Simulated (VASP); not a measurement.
Output of a VASP run:

File OUTCAR:
```
 ion  position               nearest neighbor table
   1  0.000  0.000  0.000-   3 1.96   6 1.96   5 1.99   4 1.99   4 1.99   5 1.99
   2  0.500  0.500  0.500-   4 1.96   5 1.96   3 1.99   6 1.99   3 1.99   6 1.99
   3  0.308  0.308  0.000-   1 1.96   2 1.99   2 1.99
   4  0.808  0.192  0.500-   2 1.96   1 1.99   1 1.99
   5  0.192  0.808  0.500-   2 1.96   1 1.99   1 1.99
   6  0.692  0.692  0.000-   1 1.96   2 1.99   2 1.99
  LATTYP: Found a simple tetragonal cell.
 ALAT       =     4.4879393988
 C/A-ratio  =     0.7030752198
 Subroutine PRICEL returns:
 Original cell was already a primitive cell.
 Subroutine GETGRP returns: Found 16 space group operations
The static configuration has the point symmetry D_2h.
 The point group associated with its full space group is D_4h.
The dynamic configuration has the point symmetry D_2h.
 Subroutine INISYM returns: Found 16 space group operations
 Subroutine IBZKPT returns following result:
 Found     50 irreducible k-points:

 Following reciprocal coordinates:
            Coordinates               Weight
  0.000000  0.000000  0.000000      1.000000
  0.166667  0.000000  0.000000      4.000000
  0.333333  0.000000  0.000000      4.000000
  0.500000  0.000000  0.000000      2.000000
  0.166667  0.166667  0.000000      4.000000
  0.333333  0.166667  0.000000      8.000000
  0.500000  0.166667  0.000000      4.000000
  0.333333  0.333333  0.000000      4.000000
  0.500000  0.333333  0.000000      4.000000
  0.500000  0.500000  0.000000      1.000000
  0.000000  0.000000  0.111111      2.000000
  0.166667  0.000000  0.111111      8.000000
  0.333333  0.000000  0.111111      8.000000
  0.500000  0.000000  0.111111      4.000000
  0.166667  0.166667  0.111111      8.000000
  0.333333  0.166667  0.111111     16.000000
  0.500000  0.166667  0.111111      8.000000
  0.333333  0.333333  0.111111      8.000000
  0.500000  0.333333  0.111111      8.000000
  0.500000  0.500000  0.111111      2.000000
  0.000000  0.000000  0.222222      2.000000
  0.166667  0.000000  0.222222      8.000000
  0.333333  0.000000  0.222222      8.000000
  0.500000  0.000000  0.222222      4.000000
  0.166667  0.166667  0.222222      8.000000
  0.333333  0.166667  0.222222     16.000000
  0.500000  0.166667  0.222222      8.000000
  0.333333  0.333333  0.222222      8.000000
  0.500000  0.333333  0.222222      8.000000
  0.500000  0.500000  0.222222      2.000000
  0.000000  0.000000  0.333333      2.000000
  0.166667  0.000000  0.333333      8.000000
  0.333333  0.000000  0.333333      8.000000
  0.500000  0.000000  0.333333      4.000000
  0.166667  0.166667  0.333333      8.000000
  0.333333  0.166667  0.333333     16.000000
  0.500000  0.166667  0.333333      8.000000
  0.333333  0.333333  0.333333      8.000000
  0.500000  0.333333  0.333333      8.000000
  0.500000  0.500000  0.333333      2.000000
   k-points           NKPTS =     50   k-points in BZ     NKDIM =     50   number of bands    NBANDS=     25
   number of dos      NEDOS =    301   number of ions     NIONS =      6
   total plane-waves  NPLWV =  31104
   dimension x,y,z NGX =    36 NGY =   36 NGZ =   24
   dimension x,y,z NGXF=    72 NGYF=   72 NGZF=   48
   ions per type =               2   4
   PREC   = accura    normal or accurate (medium, high low for compatibility)
   ISTART =      0    job   : 0-new  1-cont  2-samecut
   ICHARG =      2    charge: 1-file 2-atom 10-const
   ISPIN  =      1    spin polarized calculation?
   LNONCOLLINEAR =      F non collinear calculations
   LSORBIT =      F    spin-orbit coupling
   INIWAV =      1    electr: 0-lowe 1-rand  2-diag
   ENCUT  =  520.0 eV  38.22 Ry    6.18 a.u.   8.34  8.34  5.87*2*pi/ulx,y,z
   NELM   =    100;   NELMIN=  2; NELMDL= -5     # of ELM steps
   EDIFF  = 0.1E-05   stopping-criterion for ELM
   LREAL  =      F    real-space projection
   NLSPLINE    = F    spline interpolate recip. space projectors
...
```

**OSZICAR**
```
       N       E                     dE             d eps       ncg     rms          rms(c)
DAV:   1     0.475428749706E+03    0.47543E+03   -0.21614E+04  2508   0.167E+03
DAV:   2     0.981319251691E+01   -0.46562E+03   -0.45653E+03  2524   0.478E+02
DAV:   3    -0.490711718037E+02   -0.58884E+02   -0.57495E+02  3747   0.163E+02
DAV:   4    -0.511893562212E+02   -0.21182E+01   -0.20786E+01  3001   0.310E+01
DAV:   5    -0.512530735122E+02   -0.63717E-01   -0.63664E-01  3403   0.547E+00    0.513E+01
DAV:   6    -0.449483749623E+02    0.63047E+01   -0.43981E+01  3744   0.599E+01    0.231E+01
DAV:   7    -0.443565582569E+02    0.59182E+00   -0.55905E+00  3785   0.279E+01    0.152E+01
DAV:   8    -0.442225684215E+02    0.13399E+00   -0.55758E-01  3941   0.831E+00    0.784E-01
DAV:   9    -0.442191088581E+02    0.34596E-02   -0.30117E-02  3058   0.128E+00    0.403E-01
DAV:  10    -0.442175297104E+02    0.15791E-02   -0.66625E-03  3226   0.960E-01    0.150E-01
DAV:  11    -0.442174836888E+02    0.46022E-04   -0.14395E-03  3190   0.291E-01    0.587E-02
DAV:  12    -0.442174715590E+02    0.12130E-04   -0.13826E-04  3767   0.136E-01    0.187E-02
DAV:  13    -0.442174734909E+02   -0.19319E-05   -0.13383E-05  2937   0.278E-02    0.447E-03
DAV:  14    -0.442174736427E+02   -0.15180E-06   -0.72513E-07  1813   0.890E-03
   1 F= -.44217474E+02 E0= -.44217777E+02  d E =-.442175E+02
       N       E                     dE             d eps       ncg     rms          rms(c)
DAV:   1    -0.442175939409E+02   -0.12045E-03   -0.41679E-02  2544   0.167E+00    0.145E-01
DAV:   2    -0.442175255387E+02    0.68402E-04   -0.12353E-03  3119   0.281E-01    0.941E-02
DAV:   3    -0.442174943476E+02    0.31191E-04   -0.11719E-04  3319   0.117E-01    0.387E-02
DAV:   4    -0.442174938024E+02    0.54519E-06   -0.57246E-06  3211   0.203E-02
   2 F= -.44217494E+02 E0= -.44217795E+02  d E =-.201598E-04
       N       E                     dE             d eps       ncg     rms          rms(c)
DAV:   1    -0.442175427365E+02   -0.48389E-04   -0.80702E-03  2552   0.736E-01    0.627E-02
DAV:   2    -0.442175303013E+02    0.12435E-04   -0.23920E-04  3081   0.124E-01    0.399E-02
DAV:   3    -0.442175241215E+02    0.61798E-05   -0.21831E-05  3319   0.504E-02    0.163E-02
DAV:   4    -0.442175238792E+02    0.24235E-06   -0.81161E-07  1405   0.888E-03
   3 F= -.44217524E+02 E0= -.44217826E+02  d E =-.502365E-04
```

File OUTCAR:
```
------------------------ aborting loop because EDIFF is reached ----------------------------------------
  FORCE on cell =-STRESS in cart. coord.  units (eV):
  Direction    XX          YY          ZZ          XY          YZ          ZX
  --------------------------------------------------------------------------------------
  Total       -0.0002168     -0.0002168      0.0935477      0.0000000      0.0000000      0.0000000
  in kB       -0.0054691     -0.0054691      2.3595665      0.0000000      0.0000000      0.0000000
  external PRESSURE =       0.7828761 kB  Pullay stress =       0.0000000 kB
  volume of cell :       63.52
      direct lattice vectors                 reciprocal lattice vectors
     4.487009940  0.000000000  0.000000000     0.222865564 -0.000000000  0.000000000
     0.000000000  4.487009940  0.000000000    -0.000000000  0.222865564  0.000000000
     0.000000000  0.000000000  3.154986297     0.000000000  0.000000000  0.316958587
  FREE ENERGIE OF THE ION-ELECTRON SYSTEM (eV)
  ---------------------------------------------------
  free  energy   TOTEN  =       -44.2175238792 eV

  energy  without entropy=      -44.2184299523  energy(sigma->0) =      -44.21782590

 reached required accuracy - stopping structural energy minimisation
```
(Selected blocks of OUTCAR.)

POSCAR:
```
IrO2
1
    4.4879393988    -0.0000000000     0.0000000000
    0.0000000000     4.4879393988     0.0000000000
    0.0000000000     0.0000000000     3.1553589794
Ir O
2 4
Direct
  0.0000000000   0.0000000000   1.0000000000
  0.5000000000   0.5000000000   0.5000000000
  0.3084179492   0.3084179492   1.0000000000
  0.8084179492   0.1915820508   0.5000000000
  0.1915820508   0.8084179492   0.5000000000
  0.6915820508   0.6915820508   0.0000000000
```

Q: Write an INCAR and KPOINTS that could have produced this output.

A: Several could match; the one computed here: the input of the run itself, AM05 GGA, plane waves, VASP's PBE PAW potentials (set 64).

### KPOINTS
```
Automatic mesh
0
Gamma
6 6 9
0 0 0
```

### INCAR
```
SYSTEM=IrO2
PREC=Accurate; ENCUT=520; LREAL=.FALSE.
LASPH=.TRUE.
EDIFF=1E-6; NELM=100; ALGO=Normal
LMAXMIX=6
ISMEAR=1; SIGMA=0.1
GGA=AM
IBRION=2; NSW=60; ISIF=3
EDIFFG=-0.02
LWAVE=.FALSE.; LCHARG=.FALSE.
```

POTCAR, in this order: Ir O (PBE.64 set). Program: vasp_std.

The compound is IrO2 in the rutile structure. This run relaxes it. Symmetry was kept, so distortions that lower it aren't found. The start is the result of an earlier pass.
